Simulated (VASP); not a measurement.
VASP runs on TaRh3 (space group Pm-3m) share one base input (PBE GGA, plane waves, VASP's PBE PAW potentials (set 64)) and change the settings named in each case.

INCAR:
```
ISIF  =  2
NELM  =  100   ! most electronic steps
ISMEAR  =  1   ! Methfessel-Paxton
LASPH  =  .TRUE.   ! aspherical one-centre terms
GGA  =  PE   ! PBE
SYSTEM  =  TaRh3
LCHARG  =  .FALSE.
LREAL  =  .FALSE.
SIGMA  =  0.1   ! width (eV)
LWAVE  =  .FALSE.
PREC  =  Accurate
ALGO  =  Normal   ! blocked Davidson
EDIFF  =  1E-6   ! SCF stop (eV)
LMAXMIX  =  6
ENCUT  =  400   ! plane-wave cut-off (eV)
```

**KPOINTS**
```
Automatic mesh
0
Gamma
7 7 7
0 0 0
```

### POSCAR
```
TaRh3
3.869780
  1.0000000000   0.0000000000   0.0000000000
  0.0000000000   1.0000000000   0.0000000000
  0.0000000000   0.0000000000   1.0000000000
Ta Rh
1 3
Cart
  0.0000000000   0.0000000000   0.0000000000
  0.0000000000   0.5000000000   0.5000000000
  0.5000000000   0.0000000000   0.5000000000
  0.5000000000   0.5000000000   0.0000000000
```

POTCAR, in this order: Ta_pv Rh_pv (PBE.64 set). Program: vasp_std.

```csv
change,E(σ→0) (eV/atom),pressure (GPa),−TS (eV),plane waves
base run,-8.9964,3.85,-0.0033,1066
ENCUT = 150,-4.7766,-641.02,-0.0034,252
ENCUT = 250,-8.9863,-1.81,-0.0032,528
ENCUT = 300,-9.0003,4.30,-0.0031,696
ENCUT = 350,-8.9953,3.14,-0.0032,882
ENCUT = 600,-8.9977,4.67,-0.0033,1949
ENCUT = 650,-8.9978,4.73,-0.0033,2224
ENCUT = 800,-8.9979,4.81,-0.0033,2998
```
 Unless said otherwise, spin-orbit coupling is left out, though it shifts the bands of the heavy elements here.

Left out are runs that ran out of time, are held back, or changed the cell or the kind of run, fixed moments of cells without a moment, rows past the twelfth, gaps on odd meshes, pressures of charged cells and columns that move by less than the noise.

The structure comes from a computed database's TaRh3 entry (Pm-3m); how it stands against other phases isn't given here. The cell was not relaxed at this level.
